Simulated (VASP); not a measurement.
# TlOsS3 (Pm-3m) in VASP: notebook

TlOsS3 is run at these levels: PBEsol; tasks: single point, relaxation of cell and atoms.

Everything below comes from runs of VASP 6.6.1. Logs are shortened: lines on timing, memory, paths and dates and some standing lists are left out, and cuts for length are marked.

## 1. The cell of the first run

The structure is cubic, space group Pm-3m (No. 221). The conventional cell has a = 4.651 Å, b = 4.651 Å, c = 4.651 Å, α = 90.00°, β = 90.00°, γ = 90.00°. Tl (site symmetry m-3m) has 12 S at 3.29 Å and 8 Os at 4.03 Å within 4.3 Å. Within 3.1 Å of Os (site symmetry m-3m) lie 6 S at 2.33 Å. S (site symmetry 4/mmm) has 2 Os at 2.33 Å within 3.1 Å.

## 2. Single point, PBEsol

Contents of INCAR:

```
SYSTEM = TlOsS3
ALGO = Normal ; EDIFF = 1E-6
ENCUT = 520 ; GGA = PS
ISIF = 2 ; ISMEAR = -1
LASPH = .True. ; LCHARG = .False.
LREAL = .False. ; LWAVE = .False.
NBANDS = 28 ; NELM = 100
PREC = Accurate ; SIGMA = 0.02
```

Contents of KPOINTS:

```
k-points
0
Gamma
  4 4 4
  0 0 0
```

Contents of POSCAR:

```
TlOsS3
1.0
    4.6511403063      0.0000000000      0.0000000000
    0.0000000000      4.6511403063      0.0000000000
    0.0000000000      0.0000000000      4.6511403063
Tl Os S
1 1 3
Direct
    0.0000000000      0.0000000000      0.0000000000
    0.5000000000      0.5000000000      0.5000000000
    0.5000000000      0.5000000000      0.0000000000
    0.5000000000      0.0000000000      0.5000000000
    0.0000000000      0.5000000000      0.5000000000
```

Potentials or basis: VASP PAW PBE potentials, release 64 (Tl_d, Os, S).

Run with:

```sh
cat potpaw_PBE.64/Tl_d/POTCAR potpaw_PBE.64/Os/POTCAR potpaw_PBE.64/S/POTCAR > POTCAR
mpirun -np 1 vasp_std > vasp.out
```

OUTCAR:

```text
SYSTEM = TlOsS3
   EDIFF = 1E-6
   ENCUT = 520
   GGA = PS
   ISIF = 2
   ISMEAR = -1
   LASPH = .True.
   LREAL = .False.
   NELM = 100
   PREC = Accurate

 ion  position               nearest neighbor table
   1  0.000  0.000  0.000-   3 3.29   4 3.29   5 3.29   4 3.29   5 3.29   3 3.29   5 3.29   5 3.29
                             3 3.29   4 3.29   4 3.29   3 3.29
   2  0.500  0.500  0.500-   3 2.33   4 2.33   5 2.33   3 2.33   4 2.33   5 2.33
   3  0.500  0.500  0.000-   2 2.33   2 2.33   1 3.29   1 3.29   1 3.29   1 3.29
   4  0.500  0.000  0.500-   2 2.33   2 2.33   1 3.29   1 3.29   1 3.29   1 3.29
   5  0.000  0.500  0.500-   2 2.33   2 2.33   1 3.29   1 3.29   1 3.29   1 3.29

  LATTYP: Found a simple cubic cell.
 ALAT       =     4.6511403063

  Lattice vectors:

 A1 = (   4.6511403063,   0.0000000000,   0.0000000000)
 A2 = (   0.0000000000,   4.6511403063,   0.0000000000)
 A3 = (   0.0000000000,   0.0000000000,   4.6511403063)

Analysis of symmetry for initial positions (statically):
=====================================================================
 Subroutine PRICEL returns:
 Original cell was already a primitive cell.

 Routine SETGRP: Setting up the symmetry group for a
 simple cubic supercell.

 Subroutine GETGRP returns: Found 48 space group operations
 (whereof 48 operations were pure point group operations)
 out of a pool of 48 trial point group operations.

The static configuration has the point symmetry O_h .

Analysis of symmetry for dynamics (positions and initial velocities):
=====================================================================
 Subroutine PRICEL returns:
 Original cell was already a primitive cell.

 Routine SETGRP: Setting up the symmetry group for a
 simple cubic supercell.

 Subroutine GETGRP returns: Found 48 space group operations
 (whereof 48 operations were pure point group operations)
 out of a pool of 48 trial point group operations.

The dynamic configuration has the point symmetry O_h .

 Subroutine INISYM returns: Found 48 space group operations
 (whereof 48 operations are pure point group operations),
 and found     1 'primitive' translations

----------------------------------------------------------------------------------------

                                     Primitive cell

  volume of cell :     100.6186

  direct lattice vectors                    reciprocal lattice vectors
     4.651140306  0.000000000  0.000000000     0.215001039  0.000000000  0.000000000
     0.000000000  4.651140306  0.000000000     0.000000000  0.215001039  0.000000000
     0.000000000  0.000000000  4.651140306     0.000000000  0.000000000  0.215001039

  length of vectors
     4.651140306  4.651140306  4.651140306     0.215001039  0.215001039  0.215001039

  position of ions in fractional coordinates (direct lattice)
     0.000000000  0.000000000  0.000000000
     0.500000000  0.500000000  0.500000000
     0.500000000  0.500000000  0.000000000
     0.500000000  0.000000000  0.500000000
     0.000000000  0.500000000  0.500000000

  ion indices of the primitive-cell ions
   primitive index   ion index
                 1           1
                 2           2
                 3           3
                 4           4
                 5           5

----------------------------------------------------------------------------------------

 KPOINTS: k-points

Automatic generation of k-mesh.
 Grid dimensions read from file:
 generate k-points for:    4    4    4

 Generating k-lattice:

  Cartesian coordinates                     Fractional coordinates (reciprocal lattice)
     0.053750260  0.000000000  0.000000000     0.250000000  0.000000000  0.000000000
     0.000000000  0.053750260  0.000000000     0.000000000  0.250000000  0.000000000
     0.000000000  0.000000000  0.053750260     0.000000000  0.000000000  0.250000000

  Length of vectors
     0.053750260  0.053750260  0.053750260

  Shift w.r.t. Gamma in fractional coordinates (k-lattice)
     0.000000000  0.000000000  0.000000000

 Subroutine IBZKPT returns following result:
 ===========================================

 Found     10 irreducible k-points:

 Following reciprocal coordinates:
            Coordinates               Weight
  0.000000  0.000000  0.000000      1.000000
  0.250000  0.000000  0.000000      6.000000
  0.500000  0.000000  0.000000      3.000000
  0.250000  0.250000  0.000000     12.000000
  0.500000  0.250000  0.000000     12.000000
  0.500000  0.500000  0.000000      3.000000
  0.250000  0.250000  0.250000      8.000000
  0.500000  0.250000  0.250000     12.000000
  0.500000  0.500000  0.250000      6.000000
  0.500000  0.500000  0.500000      1.000000
   k-points           NKPTS =     10   k-points in BZ     NKDIM =     10   number of bands    NBANDS=     28
   number of dos      NEDOS =    301   number of ions     NIONS =      5
   total plane-waves  NPLWV =  46656
   dimension x,y,z NGX =    36 NGY =   36 NGZ =   36
   dimension x,y,z NGXF=    72 NGYF=   72 NGZF=   72
   ions per type =               1   1   3
   NGX,Y,Z   is equivalent  to a cutoff of  12.87, 12.87, 12.87 a.u.
   NGXF,Y,Z  is equivalent  to a cutoff of  25.73, 25.73, 25.73 a.u.
 SYSTEM =  TlOsS3
   PREC   = accura    normal or accurate (medium, high low for compatibility)
   ISTART =      0    job   : 0-new  1-cont  2-samecut
   ICHARG =      2    charge: 1-file 2-atom 10-const
   ISPIN  =      1    spin polarized calculation?
   LNONCOLLINEAR =      F non collinear calculations
   LSORBIT =      F    spin-orbit coupling
   LASPH  =      T    aspherical Exc in radial PAW
   ENCUT  =  520.0 eV  38.22 Ry    6.18 a.u.   8.65  8.65  8.65*2*pi/ulx,y,z
   NELM   =    100;   NELMIN=  2; NELMDL= -5     # of ELM steps
   EDIFF  = 0.1E-05   stopping-criterion for ELM
   LREAL  =      F    real-space projection
   EDIFFG = 0.1E-04   stopping-criterion for IOM
   NSW    =      0    number of steps for IOM
   IBRION =     -1    ionic relax: 0-MD 1-quasi-New 2-CG
   NFREE  =      0    steps in history (QN), initial steepest desc. (CG)
   ISIF   =      2    stress and relaxation
   ISYM   =      2    0-nonsym 1-usesym 2-fastsym
   POTIM  = 0.5000    time-step for ionic-motion
   TEBEG  =    0.0;   TEEND  =   0.0 temperature during run
   PSTRESS=    0.0 pullay stress
   NELECT =      39.0000    total number of electrons
   NUPDOWN=      -1.0000    fix difference up-down
   EMIN   =  10.00;   EMAX   =-10.00  energy-range for DOS
   EFERMI =   0.00;   METHOD = LEGACY
   ISMEAR =    -1;   SIGMA  =   0.02  broadening in eV -4-tet -1-fermi 0-gaus
   EFERMI_NEDOS =   21; number of points for ismear=-14 and -15
   IALGO  =     38    algorithm
   IMIX   =      4    mixing-type and parameters
     AMIX     =   0.40;   BMIX     =  1.00
     AMIX_MAG =   1.60;   BMIX_MAG =  1.00
  volume/ion in A,a.u.               =      20.12       135.80
  Fermi-wavevector in a.u.,A,eV,Ry     =   1.193631  2.255636 19.384983  1.424756
  Thomas-Fermi vector in A             =   2.329641
   LORBIT       =      0    0 simple, 1 ext, 2 COOP (PROOUT), +10 PAW based schemes
   GGA     = PS    functional components
   LHFCALC =     F    Hartree Fock is set to
   AEXX    =    0.0000 exact exchange contribution
   IVDW    =     0    specifies the selected vdW correction
   LEPSILON=     F    determine dielectric tensor
   LRPA    =     F    only Hartree local field effects (RPA)
 non-spin polarized calculation
  energy-cutoff  :      520.00
  volume of cell :      100.62
 maximum number of plane-waves:      2800
 NGX is ok and might be reduce to    36
   NGX = 17   NGY = 17   NGZ = 17

 number of electron      38.9999992 magnetization

 Free energy of the ion-electron system (eV)
  ---------------------------------------------------
  ext. energy  EPLUGINS =         0.00000000
  ---------------------------------------------------
  free energy    TOTEN  =       -26.86281861 eV

  energy without entropy =      -26.85464629  energy(sigma->0) =      -26.85873245

 E-fermi :   5.6937     XC(G=0): -10.7185

 val. band max:        5.6849192873   @ k =   0.2500   0.2500   0.0000
 cond. band min:       5.7055271916   @ k =   0.5000   0.5000   0.5000
 fundamental gap:      0.0206079043
 Fermi energy:         5.6937255528

 k-point     1 :       0.0000    0.0000    0.0000
  band No.  band energies     occupation
      1      -8.8531      2.00000
      2      -6.9805      2.00000
      3      -6.9805      2.00000
      4      -4.8087      2.00000
      5      -4.8087      2.00000
      6      -4.8087      2.00000
[... 20 lines left out ...]
     27      12.1039      0.00000
     28      12.1039      0.00000

 k-point     2 :       0.2500    0.0000    0.0000
  band No.  band energies     occupation
      1      -8.5824      2.00000
      2      -6.9716      2.00000
      3      -6.9377      2.00000
      4      -4.8293      2.00000
      5      -4.8293      2.00000
      6      -4.8067      2.00000
[... 20 lines left out ...]
     27      11.0918      0.00000
     28      12.7520      0.00000

 k-point     3 :       0.5000    0.0000    0.0000
  band No.  band energies     occupation
      1      -8.2397      2.00000
      2      -7.0197      2.00000
      3      -6.8927      2.00000
      4      -4.8588      2.00000
      5      -4.8497      2.00000
      6      -4.8497      2.00000
[... 20 lines left out ...]
     27      14.4152      0.00000
     28      14.4727      0.00000

 k-point     4 :       0.2500    0.2500    0.0000
  band No.  band energies     occupation
      1      -8.3085      2.00000
      2      -6.9308      2.00000
      3      -6.9158      2.00000
      4      -4.8392      2.00000
      5      -4.8280      2.00000
      6      -4.8280      2.00000
[... 20 lines left out ...]
     27      12.0184      0.00000
     28      13.1757      0.00000

 k-point     5 :       0.5000    0.2500    0.0000
  band No.  band energies     occupation
      1      -7.9703      2.00000
      2      -6.9309      2.00000
      3      -6.8827      2.00000
      4      -4.8489      2.00000
      5      -4.8425      2.00000
      6      -4.8266      2.00000
[... 20 lines left out ...]
     27      14.0128      0.00000
     28      14.1661      0.00000

 k-point     6 :       0.5000    0.5000    0.0000
  band No.  band energies     occupation
      1      -7.6759      2.00000
      2      -6.8341      2.00000
      3      -6.8341      2.00000
      4      -4.8481      2.00000
      5      -4.8481      2.00000
      6      -4.8395      2.00000
[... 20 lines left out ...]
     27      13.0020      0.00000
     28      13.0020      0.00000

 k-point     7 :       0.2500    0.2500    0.2500
  band No.  band energies     occupation
      1      -8.0190      2.00000
      2      -6.8996      2.00000
      3      -6.8996      2.00000
      4      -4.8309      2.00000
      5      -4.8309      2.00000
      6      -4.8124      2.00000
[... 20 lines left out ...]
     27      12.1391      0.00000
     28      13.8222      0.00000

 k-point     8 :       0.5000    0.2500    0.2500
  band No.  band energies     occupation
      1      -7.6622      2.00000
      2      -6.8889      2.00000
      3      -6.8835      2.00000
      4      -4.8179      2.00000
      5      -4.8169      2.00000
      6      -4.7793      2.00000
[... 20 lines left out ...]
     27      13.9370      0.00000
     28      14.1968      0.00000

 k-point     9 :       0.5000    0.5000    0.2500
  band No.  band energies     occupation
      1      -7.3160      2.00000
      2      -6.8465      2.00000
      3      -6.8465      2.00000
      4      -4.8042      2.00000
      5      -4.7717      2.00000
      6      -4.7482      2.00000
[... 20 lines left out ...]
     27      12.9293      0.00000
     28      12.9293      0.00000

 k-point    10 :       0.5000    0.5000    0.5000
  band No.  band energies     occupation
      1      -6.8583      2.00000
      2      -6.8583      2.00000
      3      -6.8583      2.00000
      4      -4.7694      2.00000
      5      -4.7694      2.00000
      6      -4.6396      2.00000
[... 20 lines left out ...]
     27      12.4802      0.00000
     28      12.4803      0.00000

------------------------ aborting loop because EDIFF is reached ----------------------------------------

  FORCE on cell =-STRESS in cart. coord.  units (eV):
  Direction    XX          YY          ZZ          XY          YZ          ZX
  --------------------------------------------------------------------------------------
  -------------------------------------------------------------------------------------
  Total        0.2909671      0.2909671      0.2909671     -0.0000000     -0.0000000     -0.0000000
  in kB        4.6331482      4.6331482      4.6331482     -0.0000000     -0.0000000     -0.0000000
  external PRESSURE =       4.6331482 kB  Pullay stress =       0.0000000 kB

 VOLUME and BASIS-vectors are now :
 -----------------------------------------------------------------------------
  energy-cutoff  :      520.00
  volume of cell :      100.62
      direct lattice vectors                 reciprocal lattice vectors
     4.651140306  0.000000000  0.000000000     0.215001039  0.000000000  0.000000000
     0.000000000  4.651140306  0.000000000     0.000000000  0.215001039  0.000000000
     0.000000000  0.000000000  4.651140306     0.000000000  0.000000000  0.215001039

 POSITION                                       TOTAL-FORCE (eV/Angst)
 -----------------------------------------------------------------------------------
      0.00000      0.00000      0.00000         0.000000      0.000000      0.000000
      2.32557      2.32557      2.32557         0.000000      0.000000      0.000000
      2.32557      2.32557      0.00000         0.000000      0.000000      0.000000
      2.32557      0.00000      2.32557         0.000000      0.000000      0.000000
      0.00000      2.32557      2.32557         0.000000      0.000000      0.000000
 -----------------------------------------------------------------------------------
    total drift:                                0.000000      0.000000      0.000000

  FREE ENERGIE OF THE ION-ELECTRON SYSTEM (eV)
  ---------------------------------------------------
  free  energy   TOTEN  =       -26.8628186141 eV

  energy  without entropy=      -26.8546462861  energy(sigma->0) =      -26.85873245
```

Wall time 15 s (1 thread of Intel Xeon 6975P-C (Granite Rapids), shared host); peak memory 0.21 GiB.

Results:

| Quantity | Value |
| --- | --- |
| Free energy | -26.8628 eV |
| Pressure | 0.5 GPa |
| Band gap on the k mesh | zero (an odd number of electrons leaves a band half filled) |

Levels at points of the mesh, in eV from the Fermi level:
```csv
k point,band 17,band 18,band 19,band 20,band 21,band 22
"(0.00, 0.00, 0.00)",-1.54,-1.54,-1.01,-1.01,-1.01,-0.63
"(0.50, 0.00, 0.00)",-0.97,-0.97,-0.61,-0.38,0.40,0.40
"(0.50, 0.50, 0.00)",-2.89,0.08,0.22,0.65,0.65,1.17
"(0.50, 0.50, 0.50)",0.01,0.01,0.04,0.04,0.04,6.44
```

Caveat: the PAW data sets were made with another functional, which shifts forces and pressure a little; spin-orbit coupling is left out, which moves the levels of the heavy elements.

## 3. Single point, PBEsol

Contents of INCAR:

```
PREC = Accurate
ENCUT = 520
EDIFF = 1E-7
ISMEAR = 0
SIGMA = 0.08
LREAL = F
LASPH = T
NELM = 60
ALGO = Normal
ISIF = 2
LWAVE = F
LCHARG = T
GGA = PS
LELF = T
LVHAR = T
NBANDS = 28
```

Contents of KPOINTS:

```
Automatic mesh
0
Gamma
  6 6 6
```

Changes to POSCAR since step 2:

```diff
@@ -2,5 +2,5 @@
 1.0
-    4.6511403063      0.0000000000      0.0000000000
-    0.0000000000      4.6511403063      0.0000000000
-    0.0000000000      0.0000000000      4.6511403063
+    0.0000000000     -4.6511403100      0.0000000000
+    0.0000000000      0.0000000000      4.6511403100
+   -4.6511403100      0.0000000000      0.0000000000
 Tl Os S
```

Potentials or basis: VASP PAW PBE potentials, release 64 (Tl_d, Os, S).

Run with:

```sh
cat potpaw_PBE.64/Tl_d/POTCAR potpaw_PBE.64/Os/POTCAR potpaw_PBE.64/S/POTCAR > POTCAR
mpirun -np 1 vasp_std > vasp.out
```

Run time: 30 s. Hardware: 1 thread of Intel Xeon 6975P-C (Granite Rapids), shared host; peak memory 0.23 GiB.

It converged, with:

| Item | Value |
| --- | --- |
| Free energy | -26.9059 eV |
| Pressure | 0.8 GPa |
| Band gap on the k mesh | zero (an odd number of electrons leaves a band half filled) |

Levels at points of the mesh, in eV from the Fermi level:
```
           k point  band 16  band 17  band 18  band 19  band 20  band 21  band 22  band 23
(0.00, 0.00, 0.00)    -1.56    -1.56    -1.56    -1.04    -1.04    -1.04    -0.66    -0.66
(0.50, 0.00, 0.00)    -1.96    -1.00    -1.00    -0.64    -0.39     0.37     0.37     0.79
(0.50, 0.50, 0.00)    -2.90    -2.90     0.06     0.18     0.63     0.63     1.14     2.80
(0.50, 0.50, 0.50)    -0.02    -0.02    -0.02     0.03     0.03     0.03     6.41     6.41
```

Caveat: the PAW data sets were made with another functional, which shifts forces and pressure a little; spin-orbit coupling is left out, which moves the levels of the heavy elements.

[end of part 1 of 2]
